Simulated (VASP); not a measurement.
Output of a VASP run:

OSZICAR:
```
       N       E                     dE             d eps       ncg     rms          rms(c)
DAV:   1     0.210036898451E+03    0.21004E+03   -0.14919E+04  2018   0.255E+03
DAV:   2     0.116671332171E+02   -0.19837E+03   -0.19616E+03  2018   0.459E+02
DAV:   3    -0.658846225940E+01   -0.18256E+02   -0.18127E+02  2260   0.147E+02
DAV:   4    -0.713968314036E+01   -0.55122E+00   -0.55070E+00  2330   0.274E+01
DAV:   5    -0.716013173104E+01   -0.20449E-01   -0.20448E-01  2740   0.482E+00    0.588E+00
DAV:   6    -0.692600410636E+01    0.23413E+00   -0.92102E-02  2172   0.291E+00    0.333E+00
DAV:   7    -0.681585901815E+01    0.11015E+00   -0.16245E-01  2240   0.342E+00    0.200E-01
DAV:   8    -0.681673340904E+01   -0.87439E-03   -0.11083E-02  2150   0.938E-01    0.479E-02
DAV:   9    -0.681678842419E+01   -0.55015E-04   -0.60639E-04  3032   0.160E-01    0.562E-02
DAV:  10    -0.681678971921E+01   -0.12950E-05   -0.14376E-05  2538   0.455E-02    0.237E-02
DAV:  11    -0.681678283600E+01    0.68832E-05   -0.10363E-05  2030   0.330E-02    0.201E-03
DAV:  12    -0.681678285888E+01   -0.22885E-07   -0.68976E-07  1196   0.803E-03
   1 F= 0.60904964E+01 E0= 0.60905233E+01  d E =0.609050E+01
```

**OUTCAR**
```
------------------------ aborting loop because EDIFF is reached ----------------------------------------
  FORCE on cell =-STRESS in cart. coord.  units (eV):
  Direction    XX          YY          ZZ          XY          YZ          ZX
  --------------------------------------------------------------------------------------
  Total       12.9162836     12.9162836     12.9162836      0.0000000      0.0000000     -0.0000000
  in kB      450.3139281    450.3139281    450.3139281      0.0000000      0.0000000     -0.0000000
  external PRESSURE =       0.3139281 kB  Pullay stress =     450.0000000 kB
  volume of cell :       45.96
      direct lattice vectors                 reciprocal lattice vectors
     0.000000000  2.842939336  2.842939336    -0.175874312  0.175874312  0.175874312
     2.842939336  0.000000000  2.842939336     0.175874312 -0.175874312  0.175874312
     2.842939336  2.842939336  0.000000000     0.175874312  0.175874312 -0.175874312
 POSITION                                       TOTAL-FORCE (eV/Angst)
 -----------------------------------------------------------------------------------
      0.00000      0.00000      0.00000        -0.000000     -0.000000     -0.000000
      1.42147      1.42147      1.42147         0.000000      0.000000      0.000000
 -----------------------------------------------------------------------------------
    total drift:                                0.000000      0.000000      0.000000
  FREE ENERGIE OF THE ION-ELECTRON SYSTEM (eV)
  ---------------------------------------------------
  free  energy   TOTEN  =        -6.8167828589 eV

  energy  without entropy=       -6.8167019250  energy(sigma->0) =       -6.81675588
  enthalpy is  TOTEN    =         6.0904963527 eV   P V=       12.9072792116

 reached required accuracy - stopping structural energy minimisation
```
(Selected blocks of OUTCAR.)

### POSCAR
```
Sn
1
   -0.0000000000     2.8429393360     2.8429393360
    2.8429393360     0.0000000000     2.8429393360
    2.8429393360     2.8429393360     0.0000000000
Sn
2
Direct
  0.0000000000   0.0000000000   0.0000000000
  0.2500000000   0.2500000000   0.2500000000
```

Q: Write an INCAR and KPOINTS that could have produced this output.

A: Several could match; the one computed here: the input of the run itself, LDA (Ceperley-Alder, Perdew-Zunger), plane waves, VASP's LDA PAW potentials (set 64).

### INCAR
```
NELM = 100
NSW = 40
ALGO = Normal   # blocked Davidson
PSTRESS = 450   # kbar
ENCUT = 500   # plane-wave cut-off (eV)
LASPH = .True.
ISMEAR = 1
LMAXMIX = 4
LREAL = .False.   # projection in real space or not
SYSTEM = Sn
LWAVE = .False.
IBRION = 2
SIGMA = 0.1   # width (eV)
LCHARG = .False.
ISIF = 3
EDIFFG = -0.02   # ionic stop
PREC = Accurate
EDIFF = 1E-6   # SCF stop (eV)
```

**KPOINTS**
```
Regular mesh
0
gamma
11 11 11
0 0 0
```

POTCAR, in this order: Sn_d (LDA.64 set). Program: vasp_std.

The compound is Sn in the diamond structure, grey tin, stable below 13 °C at ambient pressure. It was relaxed first under an external pressure of 45 GPa, where tin really takes denser structures; here symmetry holds it in the diamond structure.
